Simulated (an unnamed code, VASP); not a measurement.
## Cross-check of Zr3MoCSe2 (Zr/MoSe2/ZrC) between VASP and the unnamed code

Wanted: the spread between two codes on one cell, functional and k mesh. The structure shown is the end of the VASP relaxation below.

Calculated with the unnamed code; plane waves, with VASP 6.6.1 beside it; single point at PBE.

## Step 1: Set-up

The cell holds 14 atoms: 6 Zr, 4 Se, 2 Mo and 2 C. Cell: a = 3.230 Å, b = 3.230 Å, c = 43.527 Å, α = 90.0°, β = 90.0°, γ = 120.0°. It derives from  (Zr/MoSe2/ZrC). Vacuum lies along c.

Coordinates:

```xyz
14
Lattice="3.2300 0.0000 0.0000 -1.6150 2.7973 0.0000 0.0000 0.0000 43.5268" Properties=species:S:1:pos:R:3
Zr    0.0000    1.8648    7.9319
Zr    0.0000    0.0000   10.3743
Zr    0.0000    1.8648   13.0207
Zr    0.0000    0.0000   15.5611
Zr    1.6150    0.9324   31.6540
Zr    0.0000    1.8648   34.4248
Se    0.0000    0.0000   18.3575
Se    0.0000    0.0000   21.7909
Se    1.6150    0.9324   25.3902
Se    1.6150    0.9324   28.8263
Mo    1.6150    0.9324   20.0929
Mo    0.0000    1.8648   27.0943
C     0.0000    0.0000   32.7324
C     1.6150    0.9324   35.3857
```

## Step 2: VASP: relaxation, PBE

This run makes the geometry at which the two programs are then compared.

Lines of VASP's logs that name or quote its potential files are left out.

Contents of INCAR:

```
SYSTEM = Zr3MoCSe2
PREC = Normal
ENCUT = 400
EDIFF = 1E-05
NELM = 120
ISMEAR = -1
SIGMA = 0.1
LREAL = Auto
ALGO = Fast
GGA = PE
NBANDS = 72
LORBIT = 11
LWAVE = .FALSE.
LCHARG = .FALSE.
KPAR = 4
IBRION = 1
NSW = 60
ISIF = 2
EDIFFG = -0.03
POTIM = 0.3
MAXMIX = 40
IDIPOL = 3
LDIPOL = .TRUE.
DIPOL = 0.5 0.5 0.529
```

Contents of POSCAR:

```
Zr3MoCSe2
1.0
    3.2300000000      0.0000000000      0.0000000000
   -1.6150000000      2.7972620542      0.0000000000
    0.0000000000      0.0000000000     43.5267839206
Zr Se Mo C
6 4 2 2
Direct
    0.3333333300      0.6666666700      0.1821170604
    0.0000000000      0.0000000000      0.2382932222
    0.3333333300      0.6666666700      0.2992145227
    0.0000000000      0.0000000000      0.3576178529
    0.6666666700      0.3333333300      0.7272098118
    0.3333333300      0.6666666700      0.7908215870
    0.0000000000      0.0000000000      0.4219067312
    0.0000000000      0.0000000000      0.5007655801
    0.6666666700      0.3333333300      0.5832658135
    0.6666666700      0.3333333300      0.6621417593
    0.6666666700      0.3333333300      0.4617216977
    0.3333333300      0.6666666700      0.6223944384
    0.0000000000      0.0000000000      0.7519971600
    0.6666666700      0.3333333300      0.8129090544
```

Contents of KPOINTS:

```
Automatic mesh
0
Gamma
9 9 1
0 0 0
```

PAW data sets: Zr_sv, Se, Mo and C (PBE family, release 64).

Command:

```bash
mpirun -np 4 vasp_std
```

Numbers of over 12 decimals in the logs are rounded to 6 here.

Output:

```text
[banner, memory and clock lines left out]
running    4 mpi-ranks, on    1 nodes
 distrk:  each k-point on    1 cores,    4 groups
 distr:  one band on    1 cores,    1 groups

 POSCAR found type information on POSCAR ZrSeMoC
 POSCAR found :  4 types and      14 ions
 LDA part: xc-table for (Slater+PW92), standard interpolation
 POSCAR, INCAR and KPOINTS ok, starting setup
 FFT: planning ... GRIDC
 FFT: planning ... GRID_SOFT
 FFT: planning ... GRID
 WAVECAR not read
 entering main loop
       N       E                     dE             d eps       ncg     rms          rms(c)
DAV:   1     0.944083426149E+03    0.94408E+03   -0.50640E+04  1944   0.121E+03
DAV:   2    -0.120702676046E+02   -0.95615E+03   -0.92673E+03  2000   0.369E+02
DAV:   3    -0.111110294426E+03   -0.99040E+02   -0.96729E+02  2744   0.899E+01
DAV:   4    -0.121681795575E+03   -0.10572E+02   -0.10511E+02  2928   0.263E+01
DAV:   5    -0.122879479596E+03   -0.11977E+01   -0.11971E+01  2512   0.658E+00    0.492E+01
RMM:   6    -0.109489074755E+04   -0.97201E+03   -0.22471E+02  2553   0.454E+01    0.475E+01
RMM:   7    -0.969153460688E+03    0.12574E+03   -0.38472E+02  2520   0.496E+01    0.363E+01
RMM:   8    -0.438698943031E+03    0.53045E+03   -0.11528E+02  2477   0.248E+01    0.386E+01
RMM:   9    -0.357801677046E+03    0.80897E+02   -0.57430E+01  2225   0.160E+01    0.308E+01
RMM:  10    -0.969794481956E+03   -0.61199E+03   -0.27106E+02  2438   0.306E+01    0.347E+01
[... 100 further cycles ...]
RMM: 111    -0.108272316147E+03   -0.34123E+00   -0.69915E-01  3130   0.140E+00    0.586E+00
RMM: 112    -0.108023906886E+03    0.24841E+00   -0.21580E-01  3020   0.829E-01    0.535E+00
RMM: 113    -0.107965465947E+03    0.58441E-01   -0.10245E-01  2970   0.536E-01    0.500E+00
RMM: 114    -0.108105284635E+03   -0.13982E+00   -0.17321E-01  3076   0.809E-01    0.569E+00
RMM: 115    -0.107588195613E+03    0.51709E+00   -0.16362E-01  3080   0.836E-01    0.426E+00
RMM: 116    -0.107256489883E+03    0.33171E+00   -0.23482E-01  3090   0.962E-01    0.330E+00
RMM: 117    -0.107104558973E+03    0.15193E+00   -0.20006E-01  2948   0.659E-01    0.271E+00
RMM: 118    -0.107041232279E+03    0.63327E-01   -0.82006E-02  2886   0.465E-01    0.281E+00
RMM: 119    -0.106942449578E+03    0.98783E-01   -0.84081E-02  2862   0.393E-01    0.238E+00
RMM: 120    -0.106925714132E+03    0.16735E-01   -0.47806E-02  2832   0.314E-01
|                                                                             |
|           W    W    AA    RRRRR   N    N  II  N    N   GGGG   !!!           |
|           W    W   A  A   R    R  NN   N  II  NN   N  G    G  !!!           |
|           W    W  A    A  R    R  N N  N  II  N N  N  G       !!!           |
|           W WW W  AAAAAA  RRRRR   N  N N  II  N  N N  G  GGG   !            |
|           WW  WW  A    A  R   R   N   NN  II  N   NN  G    G                |
|           W    W  A    A  R    R  N    N  II  N    N   GGGG   !!!           |
|                                                                             |
|     The electronic self-consistency was not achieved in the given           |
|     number of steps (NELM). The forces and other quantities evaluated       |
|     might not be reliable so examine the results carefully. If you find     |
|     spurious results, we suggest increasing NELM, if you were close to      |
|     convergence or switching to a different ALGO or adjusting the           |
|     density mixing parameters otherwise.                                    |
|                                                                             |

   1 F= -.10692571E+03 E0= -.10676220E+03  d E =-.106926E+03
[...]
WARNING in EDDRMM: call to ZHEGV failed, returncode =   6  3     14
[...]
WARNING in EDDRMM: call to ZHEGV failed, returncode =   8  4     18
[... from here on, the cycles between the ionic steps are left out ...]
   2 F= -.10664018E+03 E0= -.10644576E+03  d E =0.285539E+00
   3 F= -.10664764E+03 E0= -.10645249E+03  d E =-.746277E-02
   4 F= -.10664982E+03 E0= -.10645405E+03  d E =-.218020E-02
[...]
WARNING in EDDRMM: call to ZHEGV failed, returncode =   8  4     14
   5 F= -.10665220E+03 E0= -.10645518E+03  d E =-.238306E-02
   6 F= -.10665236E+03 E0= -.10645542E+03  d E =-.156572E-03
 BRION: g(F)=  0.115E-03 g(S)=  0.000E+00 retain N=  2 mean eig= 1.91
 eig:   1.982  1.843
 bond charge predicted
       N       E                     dE             d eps       ncg     rms          rms(c)
DAV:   1    -0.106652467621E+03   -0.10287E-03   -0.21004E-02  1872   0.594E-01    0.309E-02
RMM:   2    -0.106652500193E+03   -0.32572E-04   -0.41764E-04  1890   0.867E-02    0.993E-03
RMM:   3    -0.106652509896E+03   -0.97031E-05   -0.82132E-05  1891   0.272E-02
   7 F= -.10665251E+03 E0= -.10645543E+03  d E =-.152226E-03
 BRION: g(F)=  0.799E-04 g(S)=  0.000E+00 retain N=  3 mean eig= 1.97
 eig:   1.853  2.031  2.031
 reached required accuracy - stopping structural energy minimisation
```

Parts of OUTCAR (step 2):

```text
ion  position               nearest neighbor table
   1  0.333  0.667  0.182-   2 3.08   2 3.08   2 3.08
   2  0.000  0.000  0.238-   1 3.08   1 3.08   1 3.08   3 3.24   3 3.24   3 3.24
   3  0.333  0.667  0.299-   4 3.15   4 3.15   4 3.15   2 3.24   2 3.24   2 3.24
   4  0.000  0.000  0.358-   7 2.80   3 3.15   3 3.15   3 3.15
   5  0.667  0.333  0.727-  13 2.15  13 2.15  13 2.15  10 2.83   6 3.34   6 3.34   6 3.34
   6  0.333  0.667  0.791-  14 2.10  14 2.10  14 2.10  13 2.52  13 2.52  13 2.52   5 3.34   5 3.34
                             5 3.34
   7  0.000  0.000  0.422-  11 2.55  11 2.55  11 2.55   4 2.80
   8  0.000  0.000  0.501-  11 2.52  11 2.52  11 2.52
   9  0.667  0.333  0.583-  12 2.53  12 2.53  12 2.53
  10  0.667  0.333  0.662-  12 2.54  12 2.54  12 2.54   5 2.83
  11  0.667  0.333  0.462-   8 2.52   8 2.52   8 2.52   7 2.55   7 2.55   7 2.55
  12  0.333  0.667  0.622-   9 2.53   9 2.53   9 2.53  10 2.54  10 2.54  10 2.54
  13  0.000  0.000  0.752-   5 2.15   5 2.15   5 2.15   6 2.52   6 2.52   6 2.52
  14  0.667  0.333  0.813-   6 2.10   6 2.10   6 2.10

  LATTYP: Found a hexagonal cell.
 ALAT       =     3.2300000000
 C/A-ratio  =    13.4757844955

 Subroutine GETGRP returns: Found  6 space group operations
 (whereof  6 operations were pure point group operations)

The static configuration has the point symmetry C_3v.

 Found     12 irreducible k-points:

   k-points           NKPTS =     12   k-points in BZ     NKDIM =     12   number of bands    NBANDS=     72

   dimension x,y,z NGX =    16 NGY =   16 NGZ =  216
   dimension x,y,z NGXF=    32 NGYF=   32 NGZF=  432

   ENCUT  =  400.0 eV  29.40 Ry    5.42 a.u.   5.27  5.27 70.98*2*pi/ulx,y,z

   NELECT =     116.0000    total number of electrons

 k-points in reciprocal lattice and weights: Automatic mesh
   0.00000000  0.00000000  0.00000000       0.012
   0.11111111  0.00000000  0.00000000       0.074
   0.22222222  0.00000000  0.00000000       0.074
   0.33333333  0.00000000  0.00000000       0.074
   0.44444444  0.00000000  0.00000000       0.074
   0.11111111  0.11111111  0.00000000       0.074
   0.22222222  0.11111111  0.00000000       0.148
   0.33333333  0.11111111  0.00000000       0.148
   0.44444444  0.11111111  0.00000000       0.074
   0.22222222  0.22222222  0.00000000       0.074
   0.33333333  0.22222222  0.00000000       0.148
   0.33333333  0.33333333  0.00000000       0.025

 dipolmoment           0.000000      0.000000      0.118450 electrons x Angstroem

 average (electrostatic) potential at core
       1 -80.4920       2 -80.1302       3 -80.1519       4 -80.4162       5 -79.8369
       6 -78.6361       7 -55.9625       8 -55.6516       9 -55.7561      10 -56.1158
      11 -40.7695      12 -40.8966      13 -50.6275      14 -50.1476

 E-fermi :   3.3471

 k-point     1 :       0.0000    0.0000    0.0000
  band No.  band energies     occupation
    ...
     51       1.5465      2.00000
     52       2.0935      1.99999
     53       2.2650      1.99996
     54       2.2652      1.99996
     55       3.1979      1.63260
     56       3.9071      0.00737
     57       3.9826      0.00347
     58       4.1125      0.00095
     59       4.1125      0.00095
     60       4.2091      0.00036
    ...

 k-point     2 :       0.1111    0.0000    0.0000
  band No.  band energies     occupation
    ...
     51       1.4972      2.00000
     52       2.1027      1.99999
     53       2.1981      1.99998
     54       2.3880      1.99986
     55       3.0085      1.93455
     56       3.4721      0.44540
     57       3.6467      0.09518
     58       3.8522      0.01272
     59       3.8853      0.00916
     60       4.1829      0.00047
    ...

 k-point     3 :       0.2222    0.0000    0.0000
  band No.  band energies     occupation
    ...
     56       2.7868      1.99265
     57       2.9927      1.94380
     58       3.2375      1.49901
     59       3.3628      0.92154
     60       3.4197      0.65222
     61       3.7692      0.02894
     62       4.1747      0.00051
     63       4.2323      0.00029
     64       4.3950      0.00006
     65       4.5869      0.00001
    ...

  Total       11.3761120     11.3761120     -0.0151898     -0.0000000      0.0000000      0.0000000
  in kB       46.3459924     46.3459924     -0.0618828     -0.0000000      0.0000000      0.0000000
  external PRESSURE =      30.8767007 kB  Pullay stress =       0.0000000 kB

  energy-cutoff  :      400.00
  volume of cell :      393.27
      direct lattice vectors                 reciprocal lattice vectors
     3.230000000  0.000000000  0.000000000     0.309597523  0.178746213  0.000000000
    -1.615000000  2.797262054  0.000000000     0.000000000  0.357492427  0.000000000
     0.000000000  0.000000000 43.526783921     0.000000000  0.000000000  0.022974360

 POSITION                                       TOTAL-FORCE (eV/Angst)
 -----------------------------------------------------------------------------------
     -0.00000      1.86484      7.93187        -0.000000      0.000000     -0.028927
      0.00000     -0.00000     10.37427         0.000000      0.000000     -0.016459
     -0.00000      1.86484     13.02068        -0.000000     -0.000000      0.012675
      0.00000     -0.00000     15.56106         0.000000      0.000000      0.010541
      1.61500      0.93242     31.65396        -0.000000     -0.000000     -0.000055
     -0.00000      1.86484     34.42475         0.000000      0.000000     -0.016613
      0.00000     -0.00000     18.35752         0.000000      0.000000     -0.005505
      0.00000     -0.00000     21.79095         0.000000      0.000000     -0.006619
      1.61500      0.93242     25.39020        -0.000000      0.000000      0.017841
      1.61500      0.93242     28.82630         0.000000     -0.000000      0.012403
      1.61500      0.93242     20.09291         0.000000      0.000000      0.008955
     -0.00000      1.86484     27.09434         0.000000      0.000000      0.020615
      0.00000     -0.00000     32.73236         0.000000      0.000000     -0.001718
      1.61500      0.93242     35.38572         0.000000      0.000000     -0.007131
 -----------------------------------------------------------------------------------
    total drift:                                0.000074     -0.000021     -0.005917

  FREE ENERGIE OF THE ION-ELECTRON SYSTEM (eV)
  ---------------------------------------------------
  free  energy   TOTEN  =      -106.6525098964 eV

  energy  without entropy=     -106.2583572653  energy(sigma->0) =     -106.45543358

 reached required accuracy - stopping structural energy minimisation

 vacuum level on the upper side and lower side of the slab         9.563         7.140

 total charge
# of ion       s       p       d       tot
------------------------------------------
    1        2.244   5.931   1.644   9.819
    2        2.235   5.962   1.639   9.836
    3        2.231   5.961   1.623   9.815
    4        2.225   5.948   1.629   9.802
    5        2.212   6.004   1.829  10.045
    6        2.195   6.033   1.875  10.103
    7        1.468   2.342   0.078   3.887
    8        1.481   2.325   0.065   3.871
    9        1.482   2.320   0.065   3.867
   10        1.462   2.356   0.076   3.893
   11        0.383   0.521   4.410   5.314
   12        0.383   0.520   4.406   5.309
   13        0.904   1.507   0.000   2.411
   14        0.966   1.398   0.000   2.365
--------------------------------------------------
tot         21.871  49.128  19.337  90.336

[... 3 further parts left out ...]
```

CONTCAR:

```
Zr3MoCSe2
   1.00000000000000
     3.2300000000000000    0.0000000000000000    0.0000000000000000
    -1.6150000000000000    2.7972620542000000    0.0000000000000000
     0.0000000000000000    0.0000000000000000   43.5267839206000033
  Zr              Se              Mo              C
     6     4     2     2
Direct
     0.3333333300000021    0.6666666699999979    0.1822296593734184
     0.0000000000000000   -0.0000000000000000    0.2383423028428500
     0.3333333300000021    0.6666666699999979    0.2991418439589827
     0.0000000000000000   -0.0000000000000000    0.3575053931354907
     0.6666666699999979    0.3333333300000021    0.7272294310871616
     0.3333333300000021    0.6666666699999979    0.7908866862035279
     0.0000000000000000   -0.0000000000000000    0.4217522785806581
    -0.0000000000000000   -0.0000000000000000    0.5006330228691098
     0.6666666699999979    0.3333333300000021    0.5833235536146427
     0.6666666699999979    0.3333333300000021    0.6622658412807421
     0.6666666699999979    0.3333333300000021    0.4616217402471445
     0.3333333300000021    0.6666666699999979    0.6224750943353068
     0.0000000000000000   -0.0000000000000000    0.7520050898648263
     0.6666666699999979    0.3333333300000021    0.8129643542061439
```

This run has no spin polarisation, although Mo can carry a moment. The data set Mo keeps the semicore shell frozen, which is cheaper and a little less accurate. The run keeps the 6 symmetry operations of its start, so it cannot find a distortion of lower symmetry.

(Continued in part 2 of 2.)

[Lines on the potential files, build, host, timing and source positions are cut from VASP's logs without a mark.]

[Logs are printed without paths, hosts, clocks, repeated set-up lines and the standing remarks that a program may print on its own settings, such as how far it seeks lower states.]

[Hosts, paths, dates, database ids (printed as entryN), source tags and the programs' standing remarks are cut or masked in the printed files.]
